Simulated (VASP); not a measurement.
```
CELL_PARAMETERS angstrom
      0.00000     1.73997     1.73997
      1.73997     0.00000     1.73997
      1.73997     1.73997     0.00000
ATOMIC_POSITIONS crystal
  Co 0.00000 0.00000 0.00000
```

Method: LDA (Ceperley-Alder, Perdew-Zunger), VASP's LDA PAW potentials (set 64) (plane waves; VASP). Settings: 300 eV cut-off, 13×13×13 Γ-centred mesh, Fermi-Dirac smearing of 0.10 eV, potentials Co.

At this cut-off the stress carries a Pulay error, which pulls relaxed volumes low. The run has a spin-polarised start.

Q: Give the stress tensor in GPa (positive for a compressed cell).

A: 
```
-12.29    0.00    0.00
  0.00  -12.29    0.00
  0.00    0.00  -12.29
```
The pressure is its mean diagonal, -12.29 GPa.

The structure comes from a computed database's Co entry (Fm-3m); how it stands against other phases isn't given here. The cell was not relaxed at this level.
